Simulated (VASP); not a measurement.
CuCl (zinc blende): the cohesive energy from VASP (plane waves, PAW) at several levels of theory. Atoms are spin-polarised in a large box without symmetry, with the spin fixed by Hund's rule, and may not be in the lowest state of each functional; no zero-point energy is added.

| level | cohesive energy (eV/atom) | error against measurement |
|---|---|---|
| LDA | 3.71 | +19.8 % |
| PBE | 2.86 | -7.6 % |
| PBEsol | 3.27 | +5.5 % |

Measured: 3.10 eV/atom at 0 K (as given by CRC Handbook of Chemistry and Physics, Standard Thermodynamic Properties of Chemical Substances; atomisation enthalpy at 298 K (3.088) less the gas atoms' H298-H0 (0.065), plus the solid's thermal (0.059) and zero-point (0.020) energy from a Debye model with theta = 203 K fitted to S(298) = 86.2 J/(mol K); atoms in their measured spin-orbit ground levels; the uncertainty is an estimate of this correction alone).

The cell of the LDA run:

```cif
data_ClCu
_chemical_formula_sum 'Cu1 Cl1'
_space_group_name_H-M_alt 'P 1'
_space_group_IT_number 1
_cell_length_a 3.68867
_cell_length_b 3.68867
_cell_length_c 3.68867
_cell_angle_alpha 60.000
_cell_angle_beta 60.000
_cell_angle_gamma 60.000
loop_
_space_group_symop_operation_xyz
  'x, y, z'
loop_
_atom_site_label
_atom_site_type_symbol
_atom_site_fract_x
_atom_site_fract_y
_atom_site_fract_z
_atom_site_occupancy
Cu1 Cu 0.00000 0.00000 0.00000 1
Cl1 Cl 0.25000 0.25000 0.25000 1
```

Only levels that ran to the end are used. Left out are those held back, those with too coarse a band path, GW runs whose mesh misses a band edge, hybrids' fits of cells that aren't cubic and levels without matching references; a question may draw on a part of the rest.
